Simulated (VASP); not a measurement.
Input:

```
HfC
1.0
    3.28612     0.00000     0.00000
    0.00000     4.64728     0.00000
    0.00000     0.00000    24.88190
Hf C
6 6
Cartesian
  0.00000   0.00000   8.33330
  1.64306   2.32364   9.97635
  0.00000   0.00000  11.61942
  1.64306   2.32364  13.26247
  0.00000   0.00000  14.90555
  1.64306   2.32364  16.54860
  1.64306   0.00000   9.97635
  0.00000   2.32364   8.33330
  1.64306   0.00000  13.26247
  0.00000   2.32364  11.61942
  1.64306   0.00000  16.54860
  0.00000   2.32364  14.90555
```

These are PBE GGA, VASP's PBE PAW potentials (set 64) (plane waves; VASP 6.6.1) values and carry that method's errors. Run with PREC = Normal, EDIFF = 1E-5, 450 eV cut-off, 8×6×1 Γ-centred mesh, first-order Methfessel-Paxton smearing of 0.10 eV, potentials Hf_pv C.

Q: The ions are relaxed. Predict the relaxed structure.

A: 
```
HfC
1.0
    3.28612     0.00000     0.00000
    0.00000     4.64728     0.00000
    0.00000     0.00000    24.88190
Hf C
6 6
Direct
  0.00000   0.00000   0.34100
  0.50000   0.50000   0.39913
  0.00000   0.00000   0.46914
  0.50000   0.50000   0.53086
  0.00000   0.00000   0.60087
  0.50000   0.50000   0.65900
  0.50000   0.00000   0.39812
  0.00000   0.50000   0.33815
  0.50000   0.00000   0.53180
  0.00000   0.50000   0.46820
  0.50000   0.00000   0.66185
  0.00000   0.50000   0.60188
```

Q: How much energy does the relaxation gain?

A: The energy (σ→0) changes by -50.9 meV/atom, in 13 ionic steps.

The cell is a thin slab with vacuum, built from HfC (rock salt): (110) face.
